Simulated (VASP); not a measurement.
# NiMoIrPdW (P3m1) in VASP: notebook, part 2 of 3

VASP 6.6.1. The steps go on from the part before.

### Step 3. Single point, BLYP, collinear spin, ferromagnetic start

This run uses another cell than the first one, of 15.69 Å³/atom.

INCAR reads:

```
PREC = Accurate
ENCUT = 590
EDIFF = 1E-6
ISMEAR = -1
SIGMA = 0.05
LREAL = F
LASPH = T
NELM = 200
ALGO = Normal
ISIF = 2
LWAVE = F
LCHARG = T
ISPIN = 2
MAGMOM = 1 1 0 0.6 0
LORBIT = 11
LMAXMIX = 4
GGA = B5
ALDAX = 1.0
AGGAX = 1.0
AGGAC = 1.0
ALDAC = 0.0
LELF = T
LVHAR = T
NBANDS = 52
GGA_COMPAT = F
```

KPOINTS reads:

```
Automatic mesh
0
Gamma
  8 8 2
```

POSCAR reads:

```
NiMoIrPdW
1.0
    2.8087172478      0.0000000000      0.0000000000
   -1.4043586239      2.4324204886      0.0000000000
    0.0000000000      0.0000000000     11.4818074957
Ni Mo Pd Ir W
1 1 1 1 1
Direct
    0.0000000000      0.0000000000      0.7079745374
    0.6666666667      0.3333333333      0.2960757212
    0.6666666667      0.3333333333      0.8974935772
    0.0000000000      0.0000000000      0.1064204969
    0.6666666667      0.3333333333      0.5297156672
```

Potentials or basis: VASP PAW PBE potentials, release 64 (Ni_sv_GW, Mo_sv, Pd_sv_GW, Ir_sv_GW, W_sv).

Started as:

```console
cat potpaw_PBE.64/Ni_sv_GW/POTCAR potpaw_PBE.64/Mo_sv/POTCAR potpaw_PBE.64/Pd_sv_GW/POTCAR potpaw_PBE.64/Ir_sv_GW/POTCAR potpaw_PBE.64/W_sv/POTCAR > POTCAR
mpirun -np 1 vasp_std > vasp.out
```

OUTCAR:

```text
PREC = Accurate
   ENCUT = 590
   EDIFF = 1E-6
   ISMEAR = -1
   LREAL = F
   LASPH = T
   NELM = 200
   ISIF = 2
   ISPIN = 2
   LORBIT = 11
   GGA = B5

 ion  position               nearest neighbor table
   1  0.000  0.000  0.708-   5 2.61   5 2.61   5 2.61
   2  0.667  0.333  0.296-   5 2.68   4 2.72   4 2.72   4 2.72
   3  0.667  0.333  0.897-   4 2.90   4 2.90   4 2.90
   4  0.000  0.000  0.106-   2 2.72   2 2.72   2 2.72   3 2.90   3 2.90   3 2.90
   5  0.667  0.333  0.530-   1 2.61   1 2.61   1 2.61   2 2.68

  LATTYP: Found a hexagonal cell.
 ALAT       =     2.8087172478
 C/A-ratio  =     4.0879186058

  Lattice vectors:

 A1 = (   2.8087172478,   0.0000000000,   0.0000000000)
 A2 = (  -1.4043586239,   2.4324204886,   0.0000000000)
 A3 = (   0.0000000000,   0.0000000000,  11.4818074957)

Analysis of symmetry for initial positions (statically):
=====================================================================
 Subroutine PRICEL returns:
 Original cell was already a primitive cell.

 Routine SETGRP: Setting up the symmetry group for a
 hexagonal supercell.

 Subroutine GETGRP returns: Found  6 space group operations
 (whereof  6 operations were pure point group operations)
 out of a pool of 24 trial point group operations.

The static configuration has the point symmetry C_3v.

Analysis of symmetry for dynamics (positions and initial velocities):
=====================================================================
 Subroutine PRICEL returns:
 Original cell was already a primitive cell.

 Routine SETGRP: Setting up the symmetry group for a
 hexagonal supercell.

 Subroutine GETGRP returns: Found  6 space group operations
 (whereof  6 operations were pure point group operations)
 out of a pool of 24 trial point group operations.

The dynamic configuration has the point symmetry C_3v.

Analysis of structural, dynamic, and magnetic symmetry:
=====================================================================
 Subroutine PRICEL returns:
 Original cell was already a primitive cell.

 Routine SETGRP: Setting up the symmetry group for a
 hexagonal supercell.

 Subroutine GETGRP returns: Found  6 space group operations
 (whereof  6 operations were pure point group operations)
 out of a pool of 24 trial point group operations.

The overall configuration has the point symmetry C_3v.

 Subroutine INISYM returns: Found  6 space group operations
 (whereof  6 operations are pure point group operations),
 and found     1 'primitive' translations

----------------------------------------------------------------------------------------

                                     Primitive cell

  volume of cell :      78.4435

  direct lattice vectors                    reciprocal lattice vectors
     2.808717248  0.000000000  0.000000000     0.356034414  0.205556565  0.000000000
    -1.404358624  2.432420489  0.000000000     0.000000000  0.411113130  0.000000000
[... 86 lines left out ...]
   EDIFF  = 0.1E-05   stopping-criterion for ELM
   LREAL  =      F    real-space projection
   EDIFFG = 0.1E-04   stopping-criterion for IOM
   NSW    =      0    number of steps for IOM
   IBRION =     -1    ionic relax: 0-MD 1-quasi-New 2-CG
   NFREE  =      0    steps in history (QN), initial steepest desc. (CG)
   ISIF   =      2    stress and relaxation
   ISYM   =      2    0-nonsym 1-usesym 2-fastsym
   POTIM  = 0.5000    time-step for ionic-motion
   TEBEG  =    0.0;   TEEND  =   0.0 temperature during run
   PSTRESS=    0.0 pullay stress
   NELECT =      81.0000    total number of electrons
   NUPDOWN=      -1.0000    fix difference up-down
   EMIN   =  10.00;   EMAX   =-10.00  energy-range for DOS
   EFERMI =   0.00;   METHOD = LEGACY
   ISMEAR =    -1;   SIGMA  =   0.05  broadening in eV -4-tet -1-fermi 0-gaus
   EFERMI_NEDOS =   21; number of points for ismear=-14 and -15
   IALGO  =     38    algorithm
   IMIX   =      4    mixing-type and parameters
     AMIX     =   0.40;   BMIX     =  1.00
     AMIX_MAG =   1.60;   BMIX_MAG =  1.00
  volume/ion in A,a.u.               =      15.69       105.87
  Fermi-wavevector in a.u.,A,eV,Ry     =   1.654693  3.126917 37.252889  2.738010
  Thomas-Fermi vector in A             =   2.742917
   LORBIT       =     11    0 simple, 1 ext, 2 COOP (PROOUT), +10 PAW based schemes
   GGA     = B5    functional components
   LHFCALC =     F    Hartree Fock is set to
   AEXX    =    0.0000 exact exchange contribution
   IVDW    =     0    specifies the selected vdW correction
   LEPSILON=     F    determine dielectric tensor
   LRPA    =     F    only Hartree local field effects (RPA)
 spin polarized calculation
  energy-cutoff  :      590.00
  volume of cell :       78.44
 maximum number of plane-waves:      2613
 NGX is ok and might be reduce to    24
   NGX = 11   NGY = 11   NGZ = 45

 number of electron      81.0000022 magnetization       0.0379534

 number of electron      81.0000022 magnetization      -0.0014541

 Free energy of the ion-electron system (eV)
  ---------------------------------------------------
  ext. energy  EPLUGINS =         0.00000000
  ---------------------------------------------------
  free energy    TOTEN  =       -36.59115270 eV

  energy without entropy =      -36.54927198  energy(sigma->0) =      -36.57021234

 E-fermi :   9.8695     XC(G=0): -12.5158

 val. band max:        9.8601371723   @ k =   0.0000   0.0000   0.5000
 cond. band min:       9.9045209053   @ k =   0.3750   0.2500   0.0000
 fundamental gap:      0.0443837329
 Fermi energy:         9.8695140752

 spin component 1

 k-point     1 :       0.0000    0.0000    0.0000
  band No.  band energies     occupation
      1     -92.5320      1.00000
      2     -82.1221      1.00000
      3     -73.8079      1.00000
      4     -63.6512      1.00000
      5     -53.4175      1.00000
      6     -53.0875      1.00000
[... 1089 lines left out ...]
     51      17.5546      0.00000
     52      18.1235      0.00000
 Fermi energy:         9.8695140752

 spin component 2

 k-point     1 :       0.0000    0.0000    0.0000
  band No.  band energies     occupation
      1     -92.5336      1.00000
      2     -82.1220      1.00000
      3     -73.8080      1.00000
      4     -63.6512      1.00000
      5     -53.4192      1.00000
      6     -53.0889      1.00000
[... 1089 lines left out ...]
     51      17.5545      0.00000
     52      18.1216      0.00000

------------------------ aborting loop because EDIFF is reached ----------------------------------------

  FORCE on cell =-STRESS in cart. coord.  units (eV):
  Direction    XX          YY          ZZ          XY          YZ          ZX
  --------------------------------------------------------------------------------------
  -------------------------------------------------------------------------------------
  Total       -0.0989127     -0.0989127     -0.0867780      0.0000000      0.0000000     -0.0000000
  in kB       -2.0202536     -2.0202536     -1.7724058      0.0000000      0.0000000     -0.0000000
  external PRESSURE =      -1.9376376 kB  Pullay stress =       0.0000000 kB

 VOLUME and BASIS-vectors are now :
 -----------------------------------------------------------------------------
  energy-cutoff  :      590.00
  volume of cell :       78.44
      direct lattice vectors                 reciprocal lattice vectors
     2.808717248  0.000000000  0.000000000     0.356034414  0.205556565  0.000000000
    -1.404358624  2.432420489  0.000000000     0.000000000  0.411113130  0.000000000
     0.000000000  0.000000000 11.481807496     0.000000000  0.000000000  0.087094301

 POSITION                                       TOTAL-FORCE (eV/Angst)
 -----------------------------------------------------------------------------------
      0.00000      0.00000      8.12883        -0.000000     -0.000000      0.032701
      1.40436      0.81081      3.39948         0.000000     -0.000000      0.013915
      1.40436      0.81081     10.30485         0.000000     -0.000000     -0.006051
      0.00000      0.00000      1.22190        -0.000000      0.000000     -0.031116
      1.40436      0.81081      6.08209        -0.000000     -0.000000     -0.009448
 -----------------------------------------------------------------------------------
    total drift:                               -0.000001      0.000000     -0.002287

  FREE ENERGIE OF THE ION-ELECTRON SYSTEM (eV)
  ---------------------------------------------------
  free  energy   TOTEN  =       -36.5911526990 eV

  energy  without entropy=      -36.5492719840  energy(sigma->0) =      -36.57021234

 total charge

# of ion       s       p       d       f       tot
--------------------------------------------------
    1        2.224   6.229   7.878   0.003  16.334
    2        2.360   6.166   3.973   0.000  12.498
    3        2.155   6.070   7.458   0.009  15.692
    4        4.241   6.079   6.344   0.015  16.679
    5        2.430   6.245   3.376   0.000  12.051
--------------------------------------------------
tot         13.410  30.788  29.030   0.027  73.254

 magnetization (x)

# of ion       s       p       d       f       tot
--------------------------------------------------
    1       -0.000   0.000  -0.001   0.000  -0.001
    2       -0.000  -0.000   0.000   0.000   0.000
    3       -0.000   0.000  -0.000   0.000  -0.000
    4        0.000   0.000   0.000  -0.000   0.000
    5       -0.000   0.000  -0.000   0.000  -0.000
--------------------------------------------------
tot         -0.000   0.000  -0.001   0.000  -0.001
```

It took 9.9 min on 1 thread of Intel Xeon Platinum 8488C (Sapphire Rapids), shared host; peak memory 0.42 GiB.

Results:

```
Free energy                                           : -36.5912 eV
Pressure                                              : -0.2 GPa
Largest force                                         : 0.033 eV/Å
Net moment                                            : 0.00 μB per cell
Valence electrons inside the program's atomic spheres : Ni 16.33; Mo 12.50; Pd 15.69; Ir 16.68; W 12.05
```

Forces on the atoms (eV/Å):
```
Ni   0.000  0.000  0.033
Mo   0.000  0.000  0.014
Pd   0.000  0.000 -0.006
Ir   0.000  0.000 -0.031
W    0.000  0.000 -0.009
```

Levels at points of the mesh, in eV from the Fermi level:
Spin up:
```
           k point  band 36  band 37  band 38  band 39  band 40  band 41  band 42  band 43  band 44  band 45
(0.00, 0.00, 0.00)    -1.51    -1.40    -1.40    -0.84    -0.84    -0.69    -0.11    -0.11     0.20     0.20
(0.50, 0.00, 0.00)    -0.50    -0.38    -0.32    -0.05     0.85     1.04     1.10     2.01     2.25     2.65
(0.00, 0.00, 0.50)    -1.53    -1.32    -1.32    -0.92    -0.92    -0.91    -0.01    -0.01     0.14     0.14
(0.50, 0.00, 0.50)    -0.45    -0.38    -0.05     0.30     0.88     0.90     1.18     1.36     2.54     2.58
```
Spin down:
```tsv
k point	band 38	band 39	band 40	band 41	band 42	band 43
(0.00, 0.00, 0.00)	-1.40	-0.84	-0.84	-0.69	-0.11	-0.11
(0.50, 0.00, 0.00)	-0.32	-0.05	0.85	1.04	1.10	2.01
(0.00, 0.00, 0.50)	-1.32	-0.92	-0.92	-0.91	-0.01	-0.01
(0.50, 0.00, 0.50)	-0.05	0.30	0.88	0.90	1.18	1.36
```

Caveat: the PAW data sets were made with another functional, which shifts forces and pressure a little; spin-orbit coupling is left out, which moves the levels of the heavy elements.

(Part 2 of 3 ends here.)
